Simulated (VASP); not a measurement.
Given:

```
CELL_PARAMETERS angstrom
      2.04101    -3.53513     0.00000
      2.04101     3.53513     0.00000
      0.00000     0.00000     6.63116
ATOMIC_POSITIONS crystal
  Cd 0.66667 0.33333 0.50002
  Cd 0.33333 0.66667 0.00002
  S  0.66667 0.33333 0.87698
  S  0.33333 0.66667 0.37698
```

Calculation: LDA (Ceperley-Alder, Perdew-Zunger), VASP's LDA PAW potentials (set 64) (plane waves; VASP). Numerical set-up: 480 eV cut-off, 12×12×6 Γ-centred mesh, Gaussian smearing of 0.050 eV, potentials Cd S.

Each row applies one change to this cell, which was relaxed at other settings and keeps the small stress of the first row; at a fixed cut-off the stress holds a Pulay part, so it need not integrate to ΔE exactly. Stress is in GPa, positive when the cell is compressed; gaps are those on the k-mesh, and 0.00 means metallic.

```tsv
change	ΔE (meV/atom)	σxx	σyy	σzz	largest shear component, with its sign (GPa)	gap (eV)
none	0.0	0.24	0.24	0.37	0.00	1.06
isotropic strain of +0.5 %	0.3	-0.74	-0.74	-0.61	0.00	1.02
isotropic strain of -0.5 % with the ions relaxed	2.0	1.33	1.33	1.49	0.00	1.09
isotropic strain of +1.0 %	2.8	-1.66	-1.66	-1.54	0.00	0.99
isotropic strain of -1.0 % with the ions relaxed	6.5	2.49	2.49	2.66	0.00	1.12
isotropic strain of +1.5 %	7.4	-2.52	-2.52	-2.40	0.00	0.95
isotropic strain of -1.5 % with the ions relaxed	13.5	3.72	3.72	3.91	0.00	1.16
isotropic strain of +2.0 %	13.9	-3.24	-3.24	-3.13	0.00	0.92
isotropic strain of -2.0 % with the ions relaxed	23.3	5.06	5.06	5.26	0.00	1.19
isotropic strain of +2.5 %	22.3	-4.05	-4.05	-3.93	0.00	0.88
isotropic strain of -2.5 % with the ions relaxed	35.9	6.48	6.48	6.70	0.00	1.23
isotropic strain of +3.0 %	32.5	-4.73	-4.73	-4.62	0.00	0.85
isotropic strain of -3.0 % with the ions relaxed	51.6	8.01	8.01	8.26	0.00	1.26
```

Failed runs are left out, and for metals the shear rows, which the mesh's noise covers.

The compound is CdS in the wurtzite structure.
